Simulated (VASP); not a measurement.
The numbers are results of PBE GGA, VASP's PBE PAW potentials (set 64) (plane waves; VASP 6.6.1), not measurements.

VASP input:

File POSCAR:
```
Mg
1
    3.2102946657     0.0000000000     0.0000000000
   -1.6051473329     2.7801971881     0.0000000000
    0.0000000000     0.0000000000     5.1134606033
Mg
2
Direct
  0.6666670000   0.3333330000   0.7500000000
  0.3333330000   0.6666670000   0.2500000000
```

File KPOINTS:
```
Regular mesh
0
gamma
 15 15 8
0 0 0
```

INCAR:
```
SYSTEM  =  Mg
PREC  =  Normal; ENCUT  =  400; LREAL  =  .FALSE.
LASPH  =  .TRUE.
EDIFF  =  1E-5; NELM  =  100; NELMIN  =  4
ALGO  =  Fast
ISMEAR  =  1; SIGMA  =  0.1
GGA  =  PE
IBRION  =  2; NSW  =  20; ISIF  =  2
EDIFFG  =  -0.03
LWAVE  =  .FALSE.; LCHARG  =  .FALSE.
```

POTCAR, in this order: Mg (PBE.64 set). Program: vasp_std.

What VASP printed:

OSZICAR:
```
       N       E                     dE             d eps       ncg     rms          rms(c)
DAV:   1    -0.387948375798E+00   -0.38795E+00   -0.11035E+03  1620   0.378E+02
DAV:   2    -0.300744193967E+01   -0.26195E+01   -0.25048E+01  2244   0.257E+01
DAV:   3    -0.302579201814E+01   -0.18350E-01   -0.18054E-01  2232   0.283E+00
DAV:   4    -0.302583977287E+01   -0.47755E-04   -0.47739E-04  2304   0.125E-01
DAV:   5    -0.302584007340E+01   -0.30052E-06   -0.30037E-06  2190   0.714E-03    0.965E-01
RMM:   6    -0.301981816203E+01    0.60219E-02   -0.49081E-04  1620   0.267E-01    0.617E-01
RMM:   7    -0.301235155346E+01    0.74666E-02   -0.20577E-03  1620   0.504E-01    0.330E-02
RMM:   8    -0.301237022727E+01   -0.18674E-04   -0.91739E-05  1617   0.109E-01    0.785E-03
RMM:   9    -0.301237001643E+01    0.21084E-06   -0.85868E-06  1217   0.283E-02
   1 F= -.30123700E+01 E0= -.30122651E+01  d E =-.301237E+01
```

**OUTCAR**
```
------------------------ aborting loop because EDIFF is reached ----------------------------------------
  FORCE on cell =-STRESS in cart. coord.  units (eV):
  Direction    XX          YY          ZZ          XY          YZ          ZX
  --------------------------------------------------------------------------------------
  Total       -0.0100623     -0.0100623      0.0686623      0.0000000     -0.0000000      0.0000000
  in kB       -0.3532414     -0.3532415      2.4104237      0.0000000     -0.0000000      0.0000000
  external PRESSURE =       0.5679802 kB  Pullay stress =       0.0000000 kB
  volume of cell :       45.64
      direct lattice vectors                 reciprocal lattice vectors
     3.210294666  0.000000000  0.000000000     0.311497885  0.179843359  0.000000000
    -1.605147333  2.780197188  0.000000000     0.000000000  0.359686717  0.000000000
     0.000000000  0.000000000  5.113460603     0.000000000  0.000000000  0.195562277
 POSITION                                       TOTAL-FORCE (eV/Angst)
 -----------------------------------------------------------------------------------
      1.60515      0.92673      3.83510        -0.000000      0.000000      0.000000
     -0.00000      1.85347      1.27837         0.000000     -0.000000      0.000000
 -----------------------------------------------------------------------------------
    total drift:                                0.000005     -0.000004      0.000001
  FREE ENERGIE OF THE ION-ELECTRON SYSTEM (eV)
  ---------------------------------------------------
  free  energy   TOTEN  =        -3.0123700164 eV

  energy  without entropy=       -3.0120552965  energy(sigma->0) =       -3.01226511

 reached required accuracy - stopping structural energy minimisation
```
(Selected blocks of OUTCAR.)

The compound is Mg in the hcp structure. The cell comes from an earlier relaxation but isn't at equilibrium with these settings: a compressive stress of 2.4 kB is left along c, so c is too short. This run holds the cell fixed (ISIF = 2).
